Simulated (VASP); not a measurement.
Calculation: r2SCAN meta-GGA, VASP's PBE PAW potentials (set 64) (plane waves; VASP).

A VASP calculation is set up with these files.

### POSCAR
```
RuCl3
1
    6.1579433459     0.0000000000     0.0000000000
   -3.0789716730     5.3329357807     0.0000000000
    0.0000000000     0.0000000000     5.6733334784
Cl Ru
6 2
Direct
  0.3052921445   0.0000000000   0.2500000000
  0.3052921445   0.3052921445   0.7500000000
  0.0000000000   0.3052921445   0.2500000000
  0.6947078555   0.0000000000   0.7500000000
  0.6947078555   0.6947078555   0.2500000000
  0.0000000000   0.6947078555   0.7500000000
  0.0000000000   0.0000000000   0.0000000000
  0.0000000000   0.0000000000   0.5000000000
```

### KPOINTS_OPT
```
k-points along high-symmetry lines
6
Line-mode
Reciprocal
  0.000000   0.000000   0.000000 ! GAMMA
  0.500000   0.000000   0.000000 ! M

  0.500000   0.000000   0.000000 ! M
  0.333333   0.333333   0.000000 ! K

  0.333333   0.333333   0.000000 ! K
  0.000000   0.000000   0.000000 ! GAMMA

  0.000000   0.000000   0.000000 ! GAMMA
  0.000000   0.000000   0.500000 ! A

  0.000000   0.000000   0.500000 ! A
  0.500000   0.000000   0.500000 ! L

  0.500000   0.000000   0.500000 ! L
  0.333333   0.333333   0.500000 ! H

  0.333333   0.333333   0.500000 ! H
  0.000000   0.000000   0.500000 ! A

  0.500000   0.000000   0.500000 ! L
  0.500000   0.000000   0.000000 ! M

  0.333333   0.333333   0.500000 ! H
  0.333333   0.333333   0.000000 ! K
```

KPOINTS:
```
Automatic mesh
0
Gamma
7 7 6
0 0 0
```

INCAR:
```
SYSTEM = RuCl3
PREC = Accurate
ENCUT = 400
EDIFF = 1E-7
NELM = 100
ALGO = Normal
LREAL = .FALSE.
LASPH = .TRUE.
ISMEAR = -5
METAGGA = R2SCAN
LMIXTAU = .TRUE.
LMAXMIX = 4
LWAVE = .FALSE.
LCHARG = .FALSE.
LORBIT = 11
NEDOS = 601
ISIF = 2
LEFG = .TRUE.
```

POTCAR, in this order: Cl Ru_pv (PBE.64 set). Program: vasp_std.

Output of the run:

**OSZICAR**
```
       N       E                     dE             d eps       ncg     rms          rms(c)
DAV:   1     0.469421734984E+03    0.46942E+03   -0.32858E+04  3160   0.126E+03
DAV:   2    -0.761697860416E+02   -0.54559E+03   -0.53297E+03  3400   0.329E+02
DAV:   3    -0.114271189743E+03   -0.38101E+02   -0.37664E+02  3040   0.873E+01
DAV:   4    -0.115048318653E+03   -0.77713E+00   -0.77614E+00  3048   0.135E+01
DAV:   5    -0.115074609738E+03   -0.26291E-01   -0.26286E-01  3700   0.225E+00    0.307E+01
DAV:   6    -0.100317368992E+03    0.14757E+02   -0.22756E+01  2862   0.350E+01    0.143E+01
DAV:   7    -0.925759147158E+02    0.77415E+01   -0.40919E+00  2812   0.177E+01    0.903E+00
DAV:   8    -0.925240800389E+02    0.51835E-01   -0.69042E-01  3036   0.495E+00    0.235E+00
DAV:   9    -0.930016538173E+02   -0.47757E+00   -0.51697E-01  2748   0.363E+00    0.135E+00
DAV:  10    -0.930130491295E+02   -0.11395E-01   -0.10265E-01  2788   0.171E+00    0.284E-01
DAV:  11    -0.930512888698E+02   -0.38240E-01   -0.39258E-02  2788   0.113E+00    0.192E-01
DAV:  12    -0.930594831499E+02   -0.81943E-02   -0.47977E-03  2806   0.358E-01    0.919E-02
DAV:  13    -0.930592895492E+02    0.19360E-03   -0.49950E-04  3158   0.151E-01    0.670E-02
DAV:  14    -0.930597294174E+02   -0.43987E-03   -0.15044E-04  2796   0.860E-02    0.381E-02
DAV:  15    -0.930597405226E+02   -0.11105E-04   -0.67884E-05  2892   0.537E-02    0.106E-02
DAV:  16    -0.930597450040E+02   -0.44815E-05   -0.77607E-05  2790   0.597E-02    0.618E-03
DAV:  17    -0.930597773479E+02   -0.32344E-04   -0.15622E-05  2786   0.267E-02    0.356E-03
DAV:  18    -0.930597814020E+02   -0.40541E-05   -0.12194E-06  3136   0.617E-03    0.127E-03
DAV:  19    -0.930597811512E+02    0.25079E-06   -0.40407E-07  2694   0.324E-03    0.859E-04
DAV:  20    -0.930597810722E+02    0.78991E-07   -0.82390E-08  1532   0.187E-03
   1 F= -.93059781E+02 E0= -.93059781E+02  d E =0.000000E+00
       N       E                     dE             ncg
       N       E                     dE             ncg
```

OUTCAR:
```
------------------------ aborting loop because EDIFF is reached ----------------------------------------
  FORCE on cell =-STRESS in cart. coord.  units (eV):
  Direction    XX          YY          ZZ          XY          YZ          ZX
  --------------------------------------------------------------------------------------
  Total        0.3888765      0.3888765     -0.7918217     -0.0000000     -0.0000000     -0.0000000
  in kB        3.3441202      3.3441207     -6.8092242     -0.0000000     -0.0000000     -0.0000000
  external PRESSURE =      -0.0403278 kB  Pullay stress =       0.0000000 kB
  volume of cell :      186.31
      direct lattice vectors                 reciprocal lattice vectors
     6.157943346  0.000000000  0.000000000     0.162391881  0.093756989  0.000000000
    -3.078971673  5.332935781  0.000000000     0.000000000  0.187513978  0.000000000
     0.000000000  0.000000000  5.673333478     0.000000000  0.000000000  0.176263215
 POSITION                                       TOTAL-FORCE (eV/Angst)
 -----------------------------------------------------------------------------------
      1.87997      0.00000      1.41833         0.044992      0.000000     -0.000000
      0.93999      1.62810      4.25500         0.022496      0.038964     -0.000000
     -0.93999      1.62810      1.41833        -0.022496      0.038964     -0.000000
      4.27797      0.00000      4.25500        -0.044992      0.000000      0.000000
      2.13899      3.70483      1.41833        -0.022496     -0.038964      0.000000
     -2.13899      3.70483      4.25500         0.022496     -0.038964      0.000000
      0.00000      0.00000      0.00000         0.000000      0.000000      0.000000
      0.00000      0.00000      2.83667        -0.000000      0.000000      0.000000
 -----------------------------------------------------------------------------------
    total drift:                               -0.000000      0.000000      0.000000
  FREE ENERGIE OF THE ION-ELECTRON SYSTEM (eV)
  ---------------------------------------------------
  free  energy   TOTEN  =       -93.0597810722 eV

  energy  without entropy=      -93.0597810722  energy(sigma->0) =      -93.05978107

 total charge

# of ion       s       p       d       tot
------------------------------------------
    1        1.615   3.501   0.000   5.117
    2        1.615   3.501   0.000   5.117
    3        1.615   3.501   0.000   5.117
    4        1.615   3.501   0.000   5.117
    5        1.615   3.501   0.000   5.117
    6        1.615   3.501   0.000   5.117
    7        0.287   6.259   5.928  12.474
    8        0.287   6.259   5.928  12.474
--------------------------------------------------
tot         10.267  33.525  11.857  55.649
```
(Selected blocks of OUTCAR.)

For a metal the tetrahedron method with Blöchl corrections gives inexact stress and forces.

The structure comes from a measured RuCl3 entry (P6_3/mcm) of the Crystallography Open Database, whose conditions weren't checked. It was relaxed first. This is the chain phase (β-RuCl3), not the layered α phase. The run is not spin-polarised, so magnetic states of Ru(III) weren't tried, and the symmetry keeps the Ru atoms evenly spaced along the chains, so they can't pair up. The energy and the metallic state hold for this constrained state, which needn't be the ground state.
